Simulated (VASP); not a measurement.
## XPS shifts in Al2Pd3

Wanted: the chemical shifts that photoemission would resolve in Al2Pd3.

Main program and level: VASP 6.6.1; PBE; plane waves and PAW (Al, Pd), in the first sound run; inputs show where later runs differ.

## Step 1: The starting structure

The cell holds 20 atoms: 8 Al and 12 Pd. Its edges and angles: a = 5.572 Å, b = 5.572 Å, c = 21.880 Å, α = 90.0°, β = 90.0°, γ = 90.0°. It derives from Pd. Overlayer: added Al, how one layer, both faces. Regions: layer 1, 4 atoms (4 Al); layer 2, 4 atoms (4 Pd); layer 3, 4 atoms (4 Pd); other layers, 8 atoms (4 Pd and 4 Al). Vacuum lies along c.

## Step 2: Relaxation

The free atoms are relaxed first inside the given cell, which is kept (ISIF = 0), since local probes depend on the positions.

The input, INCAR:

```
SYSTEM = Al2Pd3
PREC = Normal
ENCUT = 330
EDIFF = 1E-05
NELM = 100
ISMEAR = 0
SIGMA = 0.1
LREAL = Auto
ALGO = Fast
GGA = PE
NBANDS = 92
LWAVE = .FALSE.
LCHARG = .FALSE.
NCORE = 8
IBRION = 2
NSW = 50
ISIF = 0
EDIFFG = -0.05
```

The input, POSCAR:

```
Al2Pd3
1.0
    5.5720014357      0.0000000000      0.0000000000
    0.0000000000      5.5720014357      0.0000000000
    0.0000000000      0.0000000000     21.8800000000
Al Pd
8 12
Selective dynamics
Direct
    0.0000000000      0.0000000000      0.6800731260  T T T
    0.5000000000      0.0000000000      0.6800731260  T T T
    0.0000000000      0.5000000000      0.6800731260  T T T
    0.5000000000      0.5000000000      0.6800731260  T T T
    0.0000000000      0.0000000000      0.3199268740  T T T
    0.5000000000      0.0000000000      0.3199268740  T T T
    0.0000000000      0.5000000000      0.3199268740  T T T
    0.5000000000      0.5000000000      0.3199268740  T T T
    0.2500000000      0.2500000000      0.5900365630  T T T
    0.7500000000      0.2500000000      0.5900365630  T T T
    0.2500000000      0.7500000000      0.5900365630  T T T
    0.7500000000      0.7500000000      0.5900365630  T T T
    0.0000000000      0.0000000000      0.5000000000  F F F
    0.5000000000      0.0000000000      0.5000000000  F F F
    0.0000000000      0.5000000000      0.5000000000  F F F
    0.5000000000      0.5000000000      0.5000000000  F F F
    0.2500000000      0.2500000000      0.4099634370  T T T
    0.7500000000      0.2500000000      0.4099634370  T T T
    0.2500000000      0.7500000000      0.4099634370  T T T
    0.7500000000      0.7500000000      0.4099634370  T T T
```

The input, KPOINTS:

```
Automatic mesh
0
Gamma
3 3 1
0 0 0
```

The projector-augmented-wave data sets are Al and Pd (PBE family, release 64).

Run with:

```bash
$ mpirun -np 8 vasp_std
```

What it wrote:

```text
[banner, memory and clock lines left out]
running    8 mpi-ranks, on    1 nodes
 distrk:  each k-point on    8 cores,    1 groups
 distr:  one band on    8 cores,    1 groups

 POSCAR found type information on POSCAR AlPd
 POSCAR found :  2 types and      20 ions
|                                                                             |
|           W    W    AA    RRRRR   N    N  II  N    N   GGGG   !!!           |
|           W    W   A  A   R    R  NN   N  II  NN   N  G    G  !!!           |
|           W    W  A    A  R    R  N N  N  II  N N  N  G       !!!           |
|           W WW W  AAAAAA  RRRRR   N  N N  II  N  N N  G  GGG   !            |
|           WW  WW  A    A  R   R   N   NN  II  N   NN  G    G                |
|           W    W  A    A  R    R  N    N  II  N    N   GGGG   !!!           |
|                                                                             |
|     For optimal performance we recommend to set                             |
|       NCORE = 2 up to number-of-cores-per-socket                            |
|     NCORE specifies how many cores store one orbital (NPAR=cpu/NCORE).      |
|     This setting can greatly improve the performance of VASP for DFT.       |
|     The default, NCORE=1 might be grossly inefficient on modern             |
|     multi-core architectures or massively parallel machines. Do your        |
|     Unfortunately you need to use the default for GW and RPA                |
|     calculations (for HF NCORE is supported but not extensively tested      |
|     yet).                                                                   |
|                                                                             |

 LDA part: xc-table for (Slater+PW92), standard interpolation
 POSCAR, INCAR and KPOINTS ok, starting setup
 FFT: planning ... GRIDC
 FFT: planning ... GRID_SOFT
 FFT: planning ... GRID
 WAVECAR not read
 entering main loop
       N       E                     dE             d eps       ncg     rms          rms(c)
DAV:   1     0.653247780520E+03    0.65325E+03   -0.47573E+04   560   0.918E+02
DAV:   2    -0.494020298834E+02   -0.70265E+03   -0.64592E+03   640   0.224E+02
DAV:   3    -0.973796894691E+02   -0.47978E+02   -0.43884E+02   688   0.524E+01
DAV:   4    -0.989144483500E+02   -0.15348E+01   -0.15237E+01   736   0.994E+00
DAV:   5    -0.989675819766E+02   -0.53134E-01   -0.53057E-01   744   0.180E+00    0.236E+01
RMM:   6    -0.953337275324E+02    0.36339E+01   -0.90933E+00   557   0.104E+01    0.117E+01
RMM:   7    -0.955678656053E+02   -0.23414E+00   -0.45352E+00   558   0.495E+00    0.788E+00
RMM:   8    -0.948773028045E+02    0.69056E+00   -0.28874E+00   558   0.539E+00    0.299E+00
RMM:   9    -0.948880670482E+02   -0.10764E-01   -0.43184E-01   559   0.179E+00    0.220E+00
RMM:  10    -0.947788523149E+02    0.10921E+00   -0.12628E-01   559   0.119E+00    0.416E-01
RMM:  11    -0.947794684307E+02   -0.61612E-03   -0.22931E-02   564   0.328E-01    0.274E-01
RMM:  12    -0.947786014425E+02    0.86699E-03   -0.42706E-03   563   0.176E-01    0.793E-02
RMM:  13    -0.947784904185E+02    0.11102E-03   -0.14350E-03   577   0.101E-01    0.633E-02
RMM:  14    -0.947780570476E+02    0.43337E-03   -0.94000E-04   572   0.581E-02    0.366E-02
RMM:  15    -0.947781190646E+02   -0.62017E-04   -0.18313E-04   568   0.336E-02    0.275E-02
RMM:  16    -0.947784882895E+02   -0.36922E-03   -0.17260E-04   469   0.233E-02    0.140E-02
RMM:  17    -0.947785896411E+02   -0.10135E-03   -0.66167E-05   416   0.169E-02    0.109E-02
RMM:  18    -0.947790695907E+02   -0.47995E-03   -0.41935E-05   378   0.141E-02    0.720E-03
RMM:  19    -0.947791550943E+02   -0.85504E-04   -0.68541E-06   323   0.616E-03    0.581E-03
RMM:  20    -0.947792352381E+02   -0.80144E-04   -0.77193E-06   310   0.513E-03    0.255E-03
RMM:  21    -0.947792426375E+02   -0.73993E-05   -0.12790E-06   156   0.282E-03
   1 F= -.94779243E+02 E0= -.94742664E+02  d E =-.947792E+02
 curvature:   0.00 expect dE= 0.000E+00 dE for cont linesearch  0.000E+00
 trial: gam= 0.00000 g(F)=  0.107E+01 g(S)=  0.000E+00 ort = 0.000E+00 (trialstep = 0.100E+01)
 search vector abs. value=  0.107E+01
 bond charge predicted
       N       E                     dE             d eps       ncg     rms          rms(c)
DAV:   1    -0.954586356024E+02   -0.67940E+00   -0.19813E+02   568   0.380E+01    0.179E+00
RMM:   2    -0.956402774501E+02   -0.18164E+00   -0.22880E+00   558   0.558E+00    0.100E+00
RMM:   3    -0.956740305683E+02   -0.33753E-01   -0.45298E-01   579   0.229E+00    0.992E-01
RMM:   4    -0.956716998845E+02    0.23307E-02   -0.99047E-02   585   0.101E+00    0.560E-01
RMM:   5    -0.956684035651E+02    0.32963E-02   -0.20578E-02   569   0.491E-01    0.459E-01
RMM:   6    -0.956658037356E+02    0.25998E-02   -0.14687E-02   558   0.411E-01    0.117E-01
RMM:   7    -0.956654505118E+02    0.35322E-03   -0.16576E-03   566   0.144E-01    0.534E-02
RMM:   8    -0.956653895547E+02    0.60957E-04   -0.82314E-04   565   0.775E-02    0.269E-02
RMM:   9    -0.956653880077E+02    0.15470E-05   -0.14596E-04   561   0.387E-02    0.109E-02
RMM:  10    -0.956653947810E+02   -0.67733E-05   -0.41481E-05   409   0.177E-02
   2 F= -.95665395E+02 E0= -.95630978E+02  d E =-.886152E+00
[...]
3 F= -.96178988E+02 E0= -.96142489E+02  d E =-.139975E+01
[...]
4 F= -.96190134E+02 E0= -.96152436E+02  d E =-.141089E+01
[...]
5 F= -.96189707E+02 E0= -.96152250E+02  d E =-.141046E+01
[...]
6 F= -.96212791E+02 E0= -.96175193E+02  d E =-.230843E-01
[...]
7 F= -.96268887E+02 E0= -.96231474E+02  d E =-.791806E-01
 curvature:  -3.83 expect dE=-0.259E-01 dE for cont linesearch -0.250E-01
 ZBRENT: increasing intervall
 opt :  12.8893  next Energy=   -96.298338 (dE=-0.109E+00)
 bond charge predicted
       N       E                     dE             d eps       ncg     rms          rms(c)
DAV:   1    -0.962285662351E+02    0.40316E-01   -0.76518E+01   552   0.237E+01    0.155E+00
RMM:   2    -0.963194894629E+02   -0.90923E-01   -0.94345E-01   555   0.368E+00    0.106E+00
RMM:   3    -0.963206524168E+02   -0.11630E-02   -0.22075E-01   582   0.162E+00    0.748E-01
RMM:   4    -0.963165112994E+02    0.41411E-02   -0.38209E-02   578   0.673E-01    0.379E-01
RMM:   5    -0.963155691622E+02    0.94214E-03   -0.10656E-02   566   0.355E-01    0.261E-01
RMM:   6    -0.963145468825E+02    0.10223E-02   -0.31167E-03   561   0.205E-01    0.632E-02
RMM:   7    -0.963145941644E+02   -0.47282E-04   -0.68787E-04   593   0.862E-02    0.265E-02
RMM:   8    -0.963146093631E+02   -0.15199E-04   -0.11757E-04   534   0.327E-02    0.126E-02
RMM:   9    -0.963146238601E+02   -0.14497E-04   -0.26429E-05   360   0.153E-02    0.395E-03
RMM:  10    -0.963146302326E+02   -0.63724E-05   -0.61048E-06   321   0.785E-03
   8 F= -.96314630E+02 E0= -.96280665E+02  d E =-.124923E+00
 curvature:  -4.52 expect dE=-0.519E-02 dE for cont linesearch -0.389E-05
 trial: gam= 0.07686 g(F)=  0.115E-02 g(S)=  0.000E+00 ort =-0.124E-03 (trialstep = 0.361E+01)
 search vector abs. value=  0.123E-02
 reached required accuracy - stopping structural energy minimisation
```

It took 26 s on 8 MPI ranks of AMD EPYC 9R45, shared host; peak memory 0.89 GiB; 3.3 min of CPU time.

The logs omit lines about the potential files and the build; timing stands in the text.

Parts of OUTCAR (step 2):

```text
ion  position               nearest neighbor table
   1  0.000  0.000  0.680-   9 2.79  10 2.79  11 2.79  12 2.79   2 2.79   3 2.79   3 2.79   2 2.79

  LATTYP: Found a simple tetragonal cell.
 ALAT       =     5.5720014357
 C/A-ratio  =     3.9267757291

 Subroutine GETGRP returns: Found 16 space group operations
 (whereof 16 operations were pure point group operations)

The static configuration has the point symmetry D_4h.

 Found      3 irreducible k-points:

   k-points           NKPTS =      3   k-points in BZ     NKDIM =      3   number of bands    NBANDS=     92

   dimension x,y,z NGX =    28 NGY =   28 NGZ =   98
   dimension x,y,z NGXF=    56 NGYF=   56 NGZF=  196

   ENCUT  =  330.0 eV  24.25 Ry    4.92 a.u.   8.25  8.25 32.41*2*pi/ulx,y,z

   NELECT =     144.0000    total number of electrons

 k-points in reciprocal lattice and weights: Automatic mesh
   0.00000000  0.00000000  0.00000000       0.111
   0.33333333  0.00000000  0.00000000       0.444
   0.33333333  0.33333333  0.00000000       0.444

 average (electrostatic) potential at core
       1 -78.9602       2 -78.9602       3 -78.9602       4 -78.9602       5 -78.9602
       6 -78.9602       7 -78.9602       8 -78.9602       9 -79.0845      10 -79.0845
      11 -79.0845      12 -79.0845      13 -78.1392      14 -78.1392      15 -78.1392
      16 -78.1392      17 -79.0845      18 -79.0845      19 -79.0845      20 -79.0845

 E-fermi :   1.7260

 k-point     1 :       0.0000    0.0000    0.0000
  band No.  band energies     occupation
    ...
     68       1.3668      2.00000
     69       1.3668      2.00000
     70       1.4543      1.99988
     71       1.5903      1.94502
     72       1.5903      1.94502
     73       2.2337      0.00000
     74       2.3372      0.00000
     75       2.3372      0.00000
     76       2.3987      0.00000
     77       2.3987      0.00000
    ...

 k-point     2 :       0.3333    0.0000    0.0000
  band No.  band energies     occupation
    ...
     69       1.4629      1.99980
     70       1.5887      1.94776
     71       1.6497      1.71937
     72       1.6969      1.31950
     73       1.7223      1.04105
     74       2.0079      0.00007
     75       2.1995      0.00000
     76       2.2943      0.00000
     77       2.3203      0.00000
     78       2.3484      0.00000
    ...

 k-point     3 :       0.3333    0.3333    0.0000
  band No.  band energies     occupation
    ...
     68       0.9676      2.00000
     69       0.9676      2.00000
     70       1.2514      2.00000
     71       1.2514      2.00000
     72       1.2861      2.00000
     73       2.1786      0.00000
     74       2.1786      0.00000
     75       2.4573      0.00000
     76       2.5278      0.00000
     77       3.1028      0.00000
    ...

  energy-cutoff  :      330.00
  volume of cell :      679.31
      direct lattice vectors                 reciprocal lattice vectors
     5.572001436  0.000000000  0.000000000     0.179468726  0.000000000  0.000000000
     0.000000000  5.572001436  0.000000000     0.000000000  0.179468726  0.000000000
     0.000000000  0.000000000 21.880000000     0.000000000  0.000000000  0.045703839

 POSITION                                       TOTAL-FORCE (eV/Angst)
 -----------------------------------------------------------------------------------
      5.57200      0.00000     14.64429         0.000000     -0.000000      0.028549
      2.78600      0.00000     14.64429         0.000000     -0.000000      0.028549
      5.57200      2.78600     14.64429        -0.000000     -0.000000      0.028549
      2.78600      2.78600     14.64429         0.000000     -0.000000      0.028549
      0.00000      5.57200      7.23571         0.000000     -0.000000     -0.028549
      2.78600      0.00000      7.23571         0.000000     -0.000000     -0.028549
      0.00000      2.78600      7.23571         0.000000     -0.000000     -0.028549
      2.78600      2.78600      7.23571        -0.000000     -0.000000     -0.028549
      1.39300      1.39300     12.99898         0.000000      0.000000     -0.046452
      4.17900      1.39300     12.99898        -0.000000      0.000000     -0.046452
      1.39300      4.17900     12.99898        -0.000000      0.000000     -0.046452
      4.17900      4.17900     12.99898         0.000000      0.000000     -0.046452
      0.00000      0.00000     10.94000         0.000000     -0.000000      0.000000
      2.78600      0.00000     10.94000         0.000000     -0.000000      0.000000
      0.00000      2.78600     10.94000         0.000000     -0.000000      0.000000
      2.78600      2.78600     10.94000        -0.000000     -0.000000      0.000000
      1.39300      1.39300      8.88102         0.000000     -0.000000      0.046452
      4.17900      1.39300      8.88102        -0.000000     -0.000000      0.046452
      1.39300      4.17900      8.88102         0.000000      0.000000      0.046452
      4.17900      4.17900      8.88102         0.000000      0.000000      0.046452
 -----------------------------------------------------------------------------------
    total drift:                                0.000000      0.000000      0.000000

  FREE ENERGIE OF THE ION-ELECTRON SYSTEM (eV)
  ---------------------------------------------------
  free  energy   TOTEN  =       -96.3146302326 eV

  energy  without entropy=      -96.2466999468  energy(sigma->0) =      -96.28066509

 reached required accuracy - stopping structural energy minimisation
```

CONTCAR:

```
Al2Pd3
   1.00000000000000
     5.5720014356999998    0.0000000000000000    0.0000000000000000
     0.0000000000000000    5.5720014356999998    0.0000000000000000
     0.0000000000000000    0.0000000000000000   21.8799999999999990
  Al              Pd
     8    12
Selective dynamics
Direct
     1.0000000000000000    0.0000000000000000    0.6693000763958539   T   T   T
     0.5000000000000000    0.0000000000000000    0.6693000763958539   T   T   T
     1.0000000000000000    0.5000000000000000    0.6693000763958539   T   T   T
     0.5000000000000000    0.5000000000000000    0.6693000763958539   T   T   T
     0.0000000000000000    1.0000000000000000    0.3306999236041461   T   T   T
     0.5000000000000000    0.0000000000000000    0.3306999236041461   T   T   T
     0.0000000000000000    0.5000000000000000    0.3306999236041461   T   T   T
     0.5000000000000000    0.5000000000000000    0.3306999236041461   T   T   T
     0.2500000000000000    0.2500000000000000    0.5941031736460597   T   T   T
     0.7500000000000000    0.2500000000000000    0.5941031736460597   T   T   T
     0.2500000000000000    0.7500000000000000    0.5941031736460597   T   T   T
     0.7500000000000000    0.7500000000000000    0.5941031736460597   T   T   T
     0.0000000000000000    0.0000000000000000    0.5000000000000000   F   F   F
     0.5000000000000000    0.0000000000000000    0.5000000000000000   F   F   F
     0.0000000000000000    0.5000000000000000    0.5000000000000000   F   F   F
     0.5000000000000000    0.5000000000000000    0.5000000000000000   F   F   F
     0.2500000000000000    0.2500000000000000    0.4058968263539403   T   T   T
     0.7500000000000000    0.2500000000000000    0.4058968263539403   T   T   T
     0.2500000000000000    0.7500000000000000    0.4058968263539403   T   T   T
     0.7500000000000000    0.7500000000000000    0.4058968263539403   T   T   T
```

The run keeps the 16 symmetry operations of its start, so it cannot find a distortion of lower symmetry.

Relaxation path:

| step | energy less that of the first step (eV) | largest force (eV/Å) |
| --- | --- | --- |
| 1 | 0.0000 | 1.3227 |
| 2 | -0.8862 | 0.7534 |
| 3 | -1.3997 | 0.2706 |
| 4 | -1.4109 | 0.1789 |
| 5 | -1.4105 | 0.1900 |
| 6 | -1.4335 | 0.1875 |
| 7 | -1.4896 | 0.0998 |
| 8 | -1.5354 | 0.0465 |

The atoms that moved most (Å):

```
atom     dx     dy      dz  length
 Al1  0.000  0.000  -0.236   0.236
 Al2  0.000  0.000  -0.236   0.236
 Al3  0.000  0.000  -0.236   0.236
 Al4  0.000  0.000  -0.236   0.236
 Al5  0.000  0.000   0.236   0.236
 Al6  0.000  0.000   0.236   0.236
 Al7  0.000  0.000   0.236   0.236
 Al8  0.000  0.000   0.236   0.236
```

The relaxed structure:

```cif
data_structure
_symmetry_space_group_name_H-M 'P 1'
_symmetry_Int_Tables_number 1
_cell_length_a 5.5720
_cell_length_b 5.5720
_cell_length_c 21.8800
_cell_angle_alpha 90.000
_cell_angle_beta 90.000
_cell_angle_gamma 90.000
_cell_volume 679.31
loop_
_atom_site_label
_atom_site_type_symbol
_atom_site_fract_x
_atom_site_fract_y
_atom_site_fract_z
_atom_site_occupancy
Al1 Al 0.00000 0.00000 0.66930 1
Al2 Al 0.50000 0.00000 0.66930 1
Al3 Al 0.00000 0.50000 0.66930 1
Al4 Al 0.50000 0.50000 0.66930 1
Al5 Al 0.00000 0.00000 0.33070 1
Al6 Al 0.50000 0.00000 0.33070 1
Al7 Al 0.00000 0.50000 0.33070 1
Al8 Al 0.50000 0.50000 0.33070 1
Pd9 Pd 0.25000 0.25000 0.59410 1
Pd10 Pd 0.75000 0.25000 0.59410 1
Pd11 Pd 0.25000 0.75000 0.59410 1
Pd12 Pd 0.75000 0.75000 0.59410 1
Pd13 Pd 0.00000 0.00000 0.50000 1
Pd14 Pd 0.50000 0.00000 0.50000 1
Pd15 Pd 0.00000 0.50000 0.50000 1
Pd16 Pd 0.50000 0.50000 0.50000 1
Pd17 Pd 0.25000 0.25000 0.40590 1
Pd18 Pd 0.75000 0.25000 0.40590 1
Pd19 Pd 0.25000 0.75000 0.40590 1
Pd20 Pd 0.75000 0.75000 0.40590 1
```

This step gave:

* free energy (TOTEN): -96.3146 eV
* energy at zero smearing: -96.2807 eV
* Fermi energy: 1.726 eV

The forces on the free atoms are under 0.05 eV/Å.

(Continued in part 2 of 3.)

[Lines on the potential files, build, host, timing and source positions are cut from VASP's logs without a mark.]

[Logs are printed without paths, hosts, clocks, repeated set-up lines and the standing remarks that a program may print on its own settings, such as how far it seeks lower states.]

[Hosts, paths, dates, database ids (printed as entryN), source tags and the programs' standing remarks are cut or masked in the printed files.]
